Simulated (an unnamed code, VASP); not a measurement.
# Te2Mo in two plane-wave programs

Wanted: the spread between two codes on one cell, functional and k mesh. The cell is taken from a series of runs on this material, whose earlier steps may have relaxed, scaled, displaced or heated it; both programs get it as it stands.

Calculated with the unnamed code; plane waves, with VASP 6.6.1 beside it; PBEsol.

### Step 1. Starting point

The cell holds 3 atoms: 1 Mo and 2 Te. Its edges and angles: a = 3.561 Å, b = 3.561 Å, c = 31.000 Å, α = 90.0°, β = 90.0°, γ = 120.0°. Vacuum lies along c.

Coordinates:

```cif
data_structure
_symmetry_space_group_name_H-M 'P 1'
_symmetry_Int_Tables_number 1
_cell_length_a 3.5608
_cell_length_b 3.5608
_cell_length_c 31.0000
_cell_angle_alpha 90.000
_cell_angle_beta 90.000
_cell_angle_gamma 120.000
_cell_volume 340.40
loop_
_atom_site_label
_atom_site_type_symbol
_atom_site_fract_x
_atom_site_fract_y
_atom_site_fract_z
_atom_site_occupancy
Mo1 Mo 0.33333 0.66667 0.32258 1
Te2 Te 0.66667 0.33333 0.37991 1
Te3 Te 0.66667 0.33333 0.26526 1
```

### Step 2. The unnamed code: zone-centre phonons, PBEsol, pair 1

The unnamed code runs on its PAW soft_1 files.

Second derivatives magnify differences that forces hide, and they need a tight electronic threshold.

input.yaml reads:

```yaml
crystal:
  lattice:
    - [3.5607956091, 0.0, 0.0]
    - [-1.7803978045, 3.0837394551, 0.0]
    - [0.0, 0.0, 31.0]
  atoms:
    - { symbol: Mo, position: [0.3333333333, 0.6666666667, 0.3225806452] }
    - { symbol: Te, position: [0.6666666667, 0.3333333333, 0.3799057035] }
    - { symbol: Te, position: [0.6666666667, 0.3333333333, 0.2652555868] }
  periodic: [true, true, false]
kpoints:
  mp_grid: { grid: [9, 9, 1] }
hamiltonian:
  xc: pbesol
  pseudopotentials: { kind: paw, paw: { folder: soft_1 }, xc_functional: pbe }
scf:
  occupations: { method: fixed }
output:
  eigenvalues: true
phonons:
  method: dfpt
```

Run with:

```console
dft run input.yaml --threads 4 --pin off --max-ram 16384MiB --backend cpu --events-out ev --progress --plain --runs-dir out
```

Numbers of over 12 decimals in the logs are rounded to 6 here.

What it wrote:

```text
Warning: crystal.symmetry: narrowed to the stabiliser of the run's FFT grids — unitary ops 12 → 6. A phonons.method: dfpt run fills in the rows of the dynamical matrix that it does not solve by its symmetry operations, which is exact only for operations that map its FFT grids onto themselves: filled in by any other, the frequencies could depend on the order in which like atoms are typed, or, by more than the grids' own error, on where the crystal sits among the grids' points. Excluded: 6 operations. The run can therefore solve more perturbations, solve them on more k-points, or both, and cost more. [rest of the remark cut]
Engine: dft, aarch64-unknown-linux-gnu
Pseudopotentials: kind: paw
Pseudopotential: Mo, paw, valence charge 14, recommended cutoff 420 eV (normal), soft_1/Mo.paw
Pseudopotential: Te, paw, valence charge 16, recommended cutoff 420 eV (normal), soft_1/Te.paw
Functional definition: PBEsol
  exchange = pbesol_x
  correlation = pbesol_c
Crystal: 3 atoms, lattice volume = 340.398 Å³
Basis set: ecut = 420 eV, 6565 PW (Γ), exchange–correlation on 48×48×432 points (8 copies of the dense FFT grid, shifted against one another)
Bands: 28, of which v1, the nominal top of the filled ones, is band 23 counted from 1 (22 counted from 0)
Symmetry: 12 space group operations
k-points: 25 of 81 (irreducible under 2 space group operations, time reversal used)
Non-local potential: Mo, projectors of the file, l = 0: 3, l = 1: 2, l = 2: 2, l = 3: 1
Non-local potential: Te, projectors of the file, l = 0: 2, l = 1: 2, l = 2: 2, l = 3: 1
PAW form: soft (Blöchl's): semilocal exchange-correlation on the pseudo side does not see the compensation charge
PAW frozen core: Mo, regenerated for the run's functional, and the local potential with it (the file was generated under x = pbe(κ = 0.804, μ = 0.219515), c = pbe(β = 0.066725))
PAW frozen core: Te, regenerated for the run's functional, and the local potential with it (the file was generated under x = pbe(κ = 0.804, μ = 0.219515), c = pbe(β = 0.066725))
PAW one-centre angular grid: Mo, 590 points (default); XC on 64 Gauss nodes
PAW one-centre angular grid: Te, 590 points (default); XC on 64 Gauss nodes
Initial density: superposition of atomic densities (neutral atoms: chi_scale 0, normalization atom)
Initial wavefunctions: pseudopotential atomic-orbital guess
Functional: x = pbesol(κ = 0.804, μ = 0.123457), c = pbesol(β = 0.046)
SCF iter   1: F=—  HF=-18702.210558 eV  |F-HF|=—  |Δ(HF+E_count)|=         —  Δρ=2.44e-2  dr2=2.78e0  ethr=3.10e-3  ⟨swp⟩=7.6  Hψ=3567  notcnv=0  defer=70
preconditioner: auto → Resta (q_TF=auto, 1.954 Å⁻¹)  ε∞=2.2  [insulator: Δε(μ)=1.047 eV  Ē_g=7.694 eV  n_scr=18 (ndim 8)  ℏωp=8.5 eV  f_vac=0.746  ε∞_Penn≈2.2  vacuum switching on, ρ_ref=4.3e-3 e/Å³]
SCF iter   2: F=—  HF=-18701.830571 eV  |F-HF|=—  |Δ(HF+E_count)|=   3.80e-1  Δρ=1.58e-2  dr2=3.06e0  ethr=3.10e-3  ⟨swp⟩=4.2  Hψ=1820  notcnv=0  defer=74
SCF iter   3: F=—  HF=-18701.537927 eV  |F-HF|=—  |Δ(HF+E_count)|=   2.93e-1  Δρ=9.71e-3  dr2=5.29e-1  ethr=3.10e-3  ⟨swp⟩=4.1  Hψ=1266  notcnv=0  defer=70
SCF iter   4: F=—  HF=-18701.465329 eV  |F-HF|=—  |Δ(HF+E_count)|=   7.26e-2  Δρ=3.66e-3  dr2=5.05e-2  ethr=1.15e-3  ⟨swp⟩=2.8  Hψ=1163  notcnv=0  defer=75
SCF iter   5: F=—  HF=-18701.457193 eV  |F-HF|=—  |Δ(HF+E_count)|=   8.14e-3  Δρ=5.49e-4  dr2=7.74e-4  ethr=1.10e-4  ⟨swp⟩=3.4  Hψ=1211  notcnv=0  defer=75
SCF iter   6: F=—  HF=-18701.457240 eV  |F-HF|=—  |Δ(HF+E_count)|=   4.69e-5  Δρ=1.51e-4  dr2=1.04e-4  ethr=1.68e-6  ⟨swp⟩=3.5  Hψ=1444  notcnv=0  defer=75
SCF iter   7: F=—  HF=-18701.457245 eV  |F-HF|=—  |Δ(HF+E_count)|=   4.93e-6  Δρ=1.75e-5  dr2=1.32e-6  ethr=2.25e-7  ⟨swp⟩=3.2  Hψ=1226  notcnv=0  defer=75
SCF iter   8: F=—  HF=-18701.457335 eV  |F-HF|=—  |Δ(HF+E_count)|=   8.99e-5  Δρ=7.14e-6  dr2=2.83e-7  ethr=2.87e-9  ⟨swp⟩=4.1  Hψ=1699  notcnv=0  defer=73
SCF iter   9: F=—  HF=-18701.457335 eV  |F-HF|=—  |Δ(HF+E_count)|=   4.21e-8  Δρ=1.45e-6  dr2=1.11e-8  ethr=6.16e-10  ⟨swp⟩=2.8  Hψ=1077  notcnv=0  defer=73
SCF iter  10: F=—  HF=-18701.457335 eV  |F-HF|=—  |Δ(HF+E_count)|=   3.89e-9  Δρ=3.85e-7  dr2=6.46e-10  ethr=2.41e-11  ⟨swp⟩=3.6  Hψ=1531  notcnv=0  defer=73
SCF iter  11: F=-18701.457335 eV  HF=-18701.457335 eV  |F-HF|=3.64e-12  |Δ(HF+E_count)|=  3.35e-10  Δρ=6.95e-8  dr2=3.61e-11  ethr=1.00e-12  ⟨swp⟩=29.1  Hψ=7892  notcnv=0
SCF 1 converged in 11 iterations: F = -18701.457335 eV  dr2 = 3.61e-11
  greatest PAW one-centre occupation: 0.998 electrons in one spin orbital (limit 2), on the Mo atom at site 0 (counted from 0), in its partial waves of l = 0
DFPT response loops at Γ: preconditioner auto → none (the input reference at scf.mixing.eps_inf says where Resta's filter doesn't serve); β = 0.50; Broyden in place of MSR1
SCF converged after 11 iterations
Free energy (F): -18701.457335 eV
Harris-Foulkes:  -18701.457335 eV  (|F-HF|=3.64e-12)
Internal energy: -18701.457335 eV  (E = F + TS)
E sigma→0 (E₀):  -18701.457335 eV
Fermi energy:    -5.013389 eV
--- Per-component energies (eV) ---
  E_band       = -1363.616134
  E_kinetic    = 767.842096
  E_local      = -107636.514610  (includes V_loc(G=0)·N_el)
  E_nonlocal   = 289.182988
  E_hartree    = 53297.295368
  E_xc         = -417.839555
  E_vxc        = -422.495736  (∫ρ·V_xc dr)
  E_paw        = -12343.351290  (= ΣΔE_a)
  E_vpaw       = -956.222155  (= ΣTr[D̂ρ^β])
  E_aug_tail   = 0.000219  (compensation charges beyond the density's cutoff)
  E_ewald      = 47340.968528
  E_core_change = 0.958922  (= ΣΔE_core)
  E_smearing   = -0.000000  (= −TS)
  E_closure    = -0.000000  (closes the sum)
  Σ components = -18701.457335   (vs F -18701.457335, Δ=0.00e0)
--- Band table (eV; the first three rows and the last of 25) ---
  k-point 0: bands = [... 19 lower, -6.5823, -5.9305, -5.9305, -5.3581, -1.9283 (-1.9283°), -1.9283 (-1.9283°), -1.6188, -1.6188, ... 1 higher]
  k-point 1: bands = [... 19 lower, -6.6050, -6.1461, -5.7404, -5.3940, -2.5117, -2.4442, -1.9662, -1.7781, ... 1 higher]
  k-point 2: bands = [... 19 lower, -6.6105, -6.2350, -5.9350, -5.6412, -3.3244, -2.8130, -2.6563, -1.5057, ... 1 higher]
  k-point 24: bands = [... 19 lower, -7.7615, -7.2200, -6.1075, -5.4342, -3.5760, -3.3502, -2.8434, -1.3863, ... 1 higher]
  ° read free of the cell's end (the report's vacuum.weakly_bound_levels)
--- Phonons (Γ-DFPT): 6 representative perturbations + reference, on 25 of 81 k-points (Σ response iterations 25) ---
  ASR residual: 1.368e-4 → 0.000e0 eV/Å²; symmetrization residual: 8.741e-5 eV/Å²
  The last average, over the group as it would stand without the narrowing to the FFT grids, took up to 1.312e-5 eV/Å² of the zone centre's force constants
  ASR residual per site (eV/Å²): 1.37e-4 5.41e-5 5.45e-5
  Γ frequencies (cm⁻¹): 0.00 0.00 0.00 117.10 117.10 172.96 235.03 235.03 292.10
  non-analytic LO–TO correction: not included (Born effective charges unavailable; polar crystals: no LO–TO splitting at Γ)
```

Run time: 54 s. Hardware: 4 threads of Arm Neoverse V1, shared host; peak memory 1.2 GiB.

Reading the cycles: dr2 is the Hartree energy of the density residual (eV), the measure of convergence; HF is the Harris–Foulkes estimate of the energy, which meets the free energy F at convergence.

(Continued in part 2 of 3.)

[Lines on the potential files, build, host, timing and source positions are cut from VASP's logs without a mark.]

[Logs are printed without paths, hosts, clocks, repeated set-up lines and the standing remarks that a program may print on its own settings, such as how far it seeks lower states.]

[Hosts, paths, dates, database ids (printed as entryN), source tags and the programs' standing remarks are cut or masked in the printed files.]

[VASP runs that did not converge can be left out without a line of their own.]
